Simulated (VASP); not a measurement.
# NbSiO4 (P1) in VASP: relaxation of cell and atoms with PBE

Aim: the relaxation of cell and atoms of NbSiO4 with PBE.

All numbers are computed with VASP 6.6.1; they aren't measurements. Logs are shortened: lines on timing, memory, paths and dates and some standing lists are left out, and cuts for length are marked.

## 1. The structure

The typed cell holds 12 atoms: a = 5.197 Å, b = 4.975 Å, c = 6.030 Å, α = 87.61°, β = 91.01°, γ = 109.97°.

The cell was built by a generator and needn't be a form met in nature.

## 2. Relaxation of cell and atoms, PBE

Input file INCAR:

```
SYSTEM = NbSiO4
ALGO     = Fast           ! electronic algorithm
EDIFF    = 1E-5           ! SCF threshold, eV
EDIFFG   = -0.03          ! ionic threshold
ENCUT    = 520            ! plane-wave cutoff, eV
GGA      = PE             ! functional
IBRION   = 2              ! ionic algorithm
ISIF     = 3              ! what is computed and relaxed
ISMEAR   = 0              ! smearing method
ISYM     = 0            
KPAR     = 4            
LASPH    = .True.         ! aspherical terms in the spheres
LCHARG   = .False.        ! write CHGCAR
LREAL    = Auto         
LWAVE    = .False.        ! write WAVECAR
NELM     = 80             ! most SCF steps
NSW      = 110            ! ionic steps
PREC     = Normal         ! precision mode
SIGMA    = 0.15           ! smearing width, eV
```

Input file KPOINTS:

```
k-points
0
Gamma
  5 5 4
  0 0 0
```

Input file POSCAR:

```
NbSiO4
1.0
    3.0160335100     -4.2314651600     -0.0455988100
    2.8210546800      4.0961336700      0.1048254000
    0.0618575200      0.1090448000      6.0286014000
Nb Si O
2 2 8
Direct
    0.0063988400      0.9929246200      0.0094969300
    0.9844512100      0.0286963000      0.5027311800
    0.6446765600      0.3493394100      0.2267291400
    0.2914544100      0.6625755900      0.7991878700
    0.7561261700      0.2505748000      0.4743289600
    0.7905628600      0.2533234700      0.0561236900
    0.2782375000      0.2510121400      0.2201336600
    0.7905112100      0.7310088900      0.2407473500
    0.2447787200      0.7330271400      0.5179861800
    0.2172008300      0.7733603600      0.9554341200
    0.2379025700      0.3147640900      0.7355354500
    0.6942441000      0.7701040000      0.7368505500
```

Potentials or basis: VASP PAW PBE potentials, release 64 (Nb_sv, Si, O).

The run is started by

```console
cat potpaw_PBE.64/Nb_sv/POTCAR potpaw_PBE.64/Si/POTCAR potpaw_PBE.64/O/POTCAR > POTCAR
mpirun -np 4 vasp_std > vasp.out
```

OUTCAR:

```text
SYSTEM = NbSiO4
   EDIFF = 1E-5
   EDIFFG = -0.03
   ENCUT = 520
   GGA = PE
   IBRION = 2
   ISIF = 3
   ISMEAR = 0
   ISYM = 0
   LASPH = .True.
   LREAL = Auto
   NELM = 80
   NSW = 110
   PREC = Normal

 ion  position               nearest neighbor table
   1  0.006  0.993  0.009-  10 1.83   8 1.95   6 2.01   7 2.02  11 2.30  12 2.32   4 2.90   2 2.99

   2  0.984  0.029  0.503-   5 1.88  12 2.13  11 2.13   8 2.20   7 2.29   9 2.31   1 2.99
   3  0.645  0.349  0.227-   6 1.48   5 1.71   8 1.79   7 1.80
   4  0.291  0.663  0.799-  10 1.24  11 1.72   9 1.75  12 2.01   1 2.90
   5  0.756  0.251  0.474-   3 1.71   2 1.88
   6  0.791  0.253  0.056-   3 1.48   1 2.01
   7  0.278  0.251  0.220-   3 1.80   1 2.02   2 2.29
   8  0.791  0.731  0.241-   3 1.79   1 1.95   2 2.20
   9  0.245  0.733  0.518-   4 1.75   2 2.31
  10  0.217  0.773  0.955-   4 1.24   1 1.83
  11  0.238  0.315  0.736-   4 1.72   2 2.13   1 2.30
  12  0.694  0.770  0.737-   4 2.01   2 2.13   1 2.32

 -----------------------------------------------------------------------------
|                                                                             |
|           W    W    AA    RRRRR   N    N  II  N    N   GGGG   !!!           |
|           W    W   A  A   R    R  NN   N  II  NN   N  G    G  !!!           |
|           W    W  A    A  R    R  N N  N  II  N N  N  G       !!!           |
|           W WW W  AAAAAA  RRRRR   N  N N  II  N  N N  G  GGG   !            |
|           WW  WW  A    A  R   R   N   NN  II  N   NN  G    G                |
|           W    W  A    A  R    R  N    N  II  N    N   GGGG   !!!           |
|                                                                             |
|     The distance between some ions is very small. Please check the          |
|     nearest-neighbor list in the OUTCAR file.                               |
|     I HOPE YOU KNOW WHAT YOU ARE DOING!                                     |
|                                                                             |
 -----------------------------------------------------------------------------

IMPORTANT INFORMATION: All symmetrisations will be switched off!
NOSYMM: (Re-)initialisation of all symmetry stuff for point group C_1.

----------------------------------------------------------------------------------------

                                     Primitive cell

  volume of cell :     146.3780

  direct lattice vectors                    reciprocal lattice vectors
     3.016033510 -4.231465160 -0.045598810     0.168621828 -0.116141288  0.000370579
     2.821054680  4.096133670  0.104825400     0.174239598  0.124235090 -0.004034969
     0.061857520  0.109044800  6.028601400    -0.001754268 -0.003038665  0.165948916

  length of vectors
     5.196521412  4.974700887  6.029904805     0.204749254  0.214032885  0.165986004

  position of ions in fractional coordinates (direct lattice)
     0.006398840  0.992924620  0.009496930
     0.984451210  0.028696300  0.502731180
     0.644676560  0.349339410  0.226729140
     0.291454410  0.662575590  0.799187870
     0.756126170  0.250574800  0.474328960
     0.790562860  0.253323470  0.056123690
     0.278237500  0.251012140  0.220133660
     0.790511210  0.731008890  0.240747350
     0.244778720  0.733027140  0.517986180
     0.217200830  0.773360360  0.955434120
     0.237902570  0.314764090  0.735535450
     0.694244100  0.770104000  0.736850550

  ion indices of the primitive-cell ions
   primitive index   ion index
                 1           1
                 2           2
                 3           3
                 4           4
                 5           5
                 6           6
                 7           7
                 8           8
                 9           9
                10          10
                11          11
                12          12

----------------------------------------------------------------------------------------

 KPOINTS: k-points

Automatic generation of k-mesh.
 Grid dimensions read from file:
 generate k-points for:    5    5    4

 Generating k-lattice:

  Cartesian coordinates                     Fractional coordinates (reciprocal lattice)
     0.033724366 -0.023228258  0.000074116     0.200000000 -0.000000000 -0.000000000
     0.034847920  0.024847018 -0.000806994    -0.000000000  0.200000000  0.000000000
    -0.000438567 -0.000759666  0.041487229     0.000000000  0.000000000  0.250000000

  Length of vectors
     0.040949851  0.042806577  0.041496501

  Shift w.r.t. Gamma in fractional coordinates (k-lattice)
     0.000000000  0.000000000  0.000000000

 Subroutine IBZKPT returns following result:
 ===========================================

 Found     51 irreducible k-points:

 Following reciprocal coordinates:
            Coordinates               Weight
  0.000000  0.000000  0.000000      1.000000
  0.200000  0.000000  0.000000      2.000000
  0.400000  0.000000  0.000000      2.000000
 -0.000000  0.200000  0.000000      2.000000
  0.200000  0.200000 -0.000000      2.000000
  0.400000  0.200000 -0.000000      2.000000
[... 16 lines left out ...]
 -0.200000  0.200000  0.250000      2.000000
 -0.000000  0.400000  0.250000      2.000000
 [... further k-points ...]
   k-points           NKPTS =     51   k-points in BZ     NKDIM =     51   number of bands    NBANDS=     49
   number of dos      NEDOS =    301   number of ions     NIONS =     12
   total plane-waves  NPLWV =  30240
   dimension x,y,z NGX =    30 NGY =   28 NGZ =   36
   dimension x,y,z NGXF=    60 NGYF=   56 NGZF=   72
   ions per type =               2   2   8
   NGX,Y,Z   is equivalent  to a cutoff of   9.60,  9.36,  9.93 a.u.
   NGXF,Y,Z  is equivalent  to a cutoff of  19.20, 18.71, 19.85 a.u.
 SYSTEM =  NbSiO4
   PREC   = normal    normal or accurate (medium, high low for compatibility)
   ISTART =      0    job   : 0-new  1-cont  2-samecut
   ICHARG =      2    charge: 1-file 2-atom 10-const
   ISPIN  =      1    spin polarized calculation?
   LNONCOLLINEAR =      F non collinear calculations
   LSORBIT =      F    spin-orbit coupling
   LASPH  =      T    aspherical Exc in radial PAW
   ENCUT  =  520.0 eV  38.22 Ry    6.18 a.u.   9.66  9.25 11.21*2*pi/ulx,y,z
   NELM   =     80;   NELMIN=  2; NELMDL= -5     # of ELM steps
   EDIFF  = 0.1E-04   stopping-criterion for ELM
   LREAL  =      T    real-space projection
   EDIFFG = -.3E-01   stopping-criterion for IOM
   NSW    =    110    number of steps for IOM
   IBRION =      2    ionic relax: 0-MD 1-quasi-New 2-CG
   NFREE  =      1    steps in history (QN), initial steepest desc. (CG)
   ISIF   =      3    stress and relaxation
   ISYM   =      0    0-nonsym 1-usesym 2-fastsym
   POTIM  = 0.5000    time-step for ionic-motion
   TEBEG  =    0.0;   TEEND  =   0.0 temperature during run
   PSTRESS=    0.0 pullay stress
   NELECT =      82.0000    total number of electrons
   NUPDOWN=      -1.0000    fix difference up-down
   EMIN   =  10.00;   EMAX   =-10.00  energy-range for DOS
   EFERMI =   0.00;   METHOD = LEGACY
   ISMEAR =     0;   SIGMA  =   0.15  broadening in eV -4-tet -1-fermi 0-gaus
   EFERMI_NEDOS =   21; number of points for ismear=-14 and -15
   IALGO  =     68    algorithm
   IMIX   =      4    mixing-type and parameters
     AMIX     =   0.40;   BMIX     =  1.00
     AMIX_MAG =   1.60;   BMIX_MAG =  1.00
  volume/ion in A,a.u.               =      12.20        82.32
  Fermi-wavevector in a.u.,A,eV,Ry     =   1.349545  2.550271 24.779922  1.821273
  Thomas-Fermi vector in A             =   2.477123
   LORBIT       =      0    0 simple, 1 ext, 2 COOP (PROOUT), +10 PAW based schemes
   GGA     = PE    functional components
   LHFCALC =     F    Hartree Fock is set to
   AEXX    =    0.0000 exact exchange contribution
   IVDW    =     0    specifies the selected vdW correction
   LEPSILON=     F    determine dielectric tensor
   LRPA    =     F    only Hartree local field effects (RPA)
 conjugate gradient relaxation of ions
 non-spin polarized calculation
 RMM-DIIS sequential band-by-band and
 Gauss-broadening in eV      SIGMA  =   0.15
  energy-cutoff  :      520.00
  volume of cell :      146.38
 maximum number of plane-waves:      3957
   NGX = 19   NGY = 19   NGZ = 23

--------------------------------------- Ionic step        1  -------------------------------------------

 number of electron      81.9999953 magnetization

 Free energy of the ion-electron system (eV)
  ---------------------------------------------------
  ext. energy  EPLUGINS =         0.00000000
  ---------------------------------------------------
  free energy    TOTEN  =       -92.43770217 eV

  energy without entropy =      -92.40867943  energy(sigma->0) =      -92.42319080

------------------------ aborting loop because EDIFF is reached ----------------------------------------

  FORCE on cell =-STRESS in cart. coord.  units (eV):
  Direction    XX          YY          ZZ          XY          YZ          ZX
  --------------------------------------------------------------------------------------
  -------------------------------------------------------------------------------------
  Total       -8.3802118     24.4717859     20.1288251      6.0262978     22.9584059      0.8574873
  in kB      -91.7254298    267.8554130    220.3196270     65.9607147    251.2907437      9.3856095
  external PRESSURE =     132.1498701 kB  Pullay stress =       0.0000000 kB
[... 119 lines left out ...]
  FREE ENERGIE OF THE ION-ELECTRON SYSTEM (eV)
  ---------------------------------------------------
  free  energy   TOTEN  =       -88.2272843086 eV

  energy  without entropy=      -88.2254867062  energy(sigma->0) =      -88.22638551

 E-fermi :   3.4826     XC(G=0):  -9.3920

 val. band max:        3.4817204644   @ k =   0.4000   0.0000   0.5000
 cond. band min:       3.4857142966   @ k =   0.2000   0.2000   0.2500
 fundamental gap:      0.0039938322
 Fermi energy:         3.4825936774

 k-point     1 :       0.0000    0.0000    0.0000
  band No.  band energies     occupation
      1     -53.3644      2.00000
      2     -53.3230      2.00000
      3     -30.2520      2.00000
      4     -29.5128      2.00000
      5     -29.4147      2.00000
      6     -29.3519      2.00000
[... 1237 lines left out ...]
     48       6.4472      0.00000
     49       6.8207      0.00000

 [... further k-points ...]

 E-fermi :   4.3996     XC(G=0):  -9.8503

 val. band max:        4.2734699233   @ k =   0.4000   0.0000   0.5000
 cond. band min:       4.4149054987   @ k =   0.0000   0.0000   0.0000
 fundamental gap:      0.1414355754
 Fermi energy:         4.3996232416

 k-point     1 :       0.0000    0.0000    0.0000
  band No.  band energies     occupation
      1     -52.5519      2.00000
      2     -51.2648      2.00000
      3     -28.8053      2.00000
      4     -28.4977      2.00000
      5     -28.3536      2.00000
      6     -27.6840      2.00000
[... 1237 lines left out ...]
     48       7.6886      0.00000
     49       8.5252      0.00000

 [... further k-points ...]

[... ionic steps 4 to 86 ...]

--------------------------------------- Ionic step       87  -------------------------------------------

 number of electron      82.0000026 magnetization

------------------------ aborting loop because EDIFF is reached ----------------------------------------
[... 87 lines left out ...]
--------------------------------------- Ionic step       89  -------------------------------------------

 number of electron      82.0000028 magnetization

 Free energy of the ion-electron system (eV)
  ---------------------------------------------------
  ext. energy  EPLUGINS =         0.00000000
  ---------------------------------------------------
  free energy    TOTEN  =      -101.95577379 eV

  energy without entropy =     -101.95559323  energy(sigma->0) =     -101.95568351

 E-fermi :   6.3281     XC(G=0): -10.4849

 val. band max:        6.0248114222   @ k =   0.2000   0.2000   0.5000
 cond. band min:       6.5913036382   @ k =  -0.4000   0.4000   0.0000
 fundamental gap:      0.5664922160
 Fermi energy:         6.3280520620

 k-point     1 :       0.0000    0.0000    0.0000
  band No.  band energies     occupation
      1     -50.4550      2.00000
      2     -50.3751      2.00000
      3     -26.9356      2.00000
      4     -26.8192      2.00000
      5     -26.7682      2.00000
      6     -26.4912      2.00000
[... 1237 lines left out ...]
     48       9.6417      0.00000
     49      10.9307      0.00000

 [... further k-points ...]

------------------------ aborting loop because EDIFF is reached ----------------------------------------

  FORCE on cell =-STRESS in cart. coord.  units (eV):
  Direction    XX          YY          ZZ          XY          YZ          ZX
  --------------------------------------------------------------------------------------
  -------------------------------------------------------------------------------------
  Total        0.0401121     -0.0561566     -0.0561604     -0.0169263     -0.0155257      0.0466567
  in kB        0.4496092     -0.6294487     -0.6294914     -0.1897237     -0.1740249      0.5229659
  external PRESSURE =      -0.2697769 kB  Pullay stress =       0.0000000 kB
[... 27 lines left out ...]
  FREE ENERGIE OF THE ION-ELECTRON SYSTEM (eV)
  ---------------------------------------------------
  free  energy   TOTEN  =      -101.9557737942 eV

  energy  without entropy=     -101.9555932272  energy(sigma->0) =     -101.95568351

 reached required accuracy - stopping structural energy minimisation
```

Run time: 71 min. Hardware: 4 MPI ranks of Intel Xeon Platinum 8488C (Sapphire Rapids), shared host; peak memory 0.34 GiB.

Results:

| Property | Result |
| --- | --- |
| Free energy | -101.9558 eV |
| Relaxed volume | 11.91 Å³/atom |
| Relaxed cell | a = 5.024 Å, b = 5.027 Å, c = 6.045 Å, α = 90.00°, β = 90.02°, γ = 110.57° |
| Space group after relaxing (to 0.05 Å) | Amm2 (No. 38) |
| Energy gained by relaxing | 793.2 meV/atom |
| Ionic steps | 89 |
| Pressure after relaxing | 0.0 GPa |
| Largest force after relaxing | 0.025 eV/Å |
| Band gap on the k mesh | 0.57 eV, indirect (least direct gap 1.06 eV) |

Forces on the atoms (eV/Å):
```
Nb  -0.011  0.012 -0.001
Nb   0.001  0.008  0.002
Si   0.020 -0.006 -0.004
Si   0.019  0.013  0.004
O    0.016 -0.003 -0.002
O   -0.016  0.006  0.008
O   -0.019  0.012  0.012
O    0.002 -0.006 -0.010
O   -0.003 -0.015 -0.002
O   -0.002 -0.017 -0.003
O   -0.005 -0.003  0.006
O   -0.002  0.000 -0.008
```

Stress tensor (GPa, compression positive):
```
 0.04 -0.02  0.05
-0.02 -0.06 -0.02
 0.05 -0.02 -0.06
```

The path:
```
step  energy change (eV)  largest force (eV/Å)  pressure (GPa)  volume (Å³)
   1              0.0000               42.6088           13.21       146.38
   4              2.5701               16.1808            7.81       161.68
   7              4.7976                7.8146          -14.09       181.17
  10             -1.5544                5.3159           -7.91       162.88
  13             -4.4191                3.5466           -2.77       153.34
  16             -4.0229               11.8331            2.40       147.85
  19             -5.2532                1.7271            0.20       148.79
  22             -5.8807                1.0776           -1.57       148.33
  25             -6.0226                1.1292            1.09       146.08
  28             -6.2265                0.7476           -0.07       146.17
  31             -6.3876                1.0605            0.17       146.57
  34             -6.5588                0.7772           -0.46       146.20
  37             -6.6713                0.8218            1.54       145.43
  40             -6.7975                0.7101           -0.91       146.91
  43             -6.8376                1.6513            4.59       144.91
  46             -7.1144                1.6742            2.51       145.81
  49             -7.1385                1.4920            2.43       146.09
  52             -7.3962                1.2141           -0.86       148.16
  55             -7.5877                1.4767            1.50       146.98
  58             -7.9647                1.8308           -1.58       147.89
  61             -8.1988                1.7828           -1.77       147.33
  64             -8.7446                2.4904            2.53       144.27
  67             -9.2158                0.7164           -0.22       144.99
  70             -9.4136                0.6863           -0.10       144.56
  73             -9.4740                0.3598            0.00       143.91
  76             -9.4960                0.3201           -0.26       143.67
  79             -9.5129                0.1196            0.01       143.23
  82             -9.5165                0.0986            0.01       143.14
  85             -9.5176                0.0381            0.00       143.04
  88             -9.5179                0.0425           -0.02       142.98
  89             -9.5181                0.0255           -0.03       142.94
```

Final structure:
```yaml
crystal:
  lattice:
    - [2.86543, -4.12694, -0.01317]
    - [2.85874, 4.13484, 0.01331]
    - [-0.00166, -0.01819, 6.04492]
  atoms:
    - { symbol: Nb, position: [0.99378, 0.01061, 0.98003] }
    - { symbol: Nb, position: [0.99323, 0.01016, 0.51587] }
    - { symbol: Si, position: [0.63978, 0.36442, 0.24787] }
    - { symbol: Si, position: [0.34335, 0.66007, 0.74795] }
    - { symbol: O, position: [0.76118, 0.24180, 0.46250] }
    - { symbol: O, position: [0.76250, 0.24310, 0.03328] }
    - { symbol: O, position: [0.28445, 0.23109, 0.24764] }
    - { symbol: O, position: [0.77249, 0.71972, 0.24817] }
    - { symbol: O, position: [0.22919, 0.77440, 0.53065] }
    - { symbol: O, position: [0.22948, 0.77465, 0.96528] }
    - { symbol: O, position: [0.23222, 0.30890, 0.74779] }
    - { symbol: O, position: [0.69489, 0.77179, 0.74824] }
```

Caveat: an odd mesh through Γ misses points on the zone boundary, where band edges often lie.
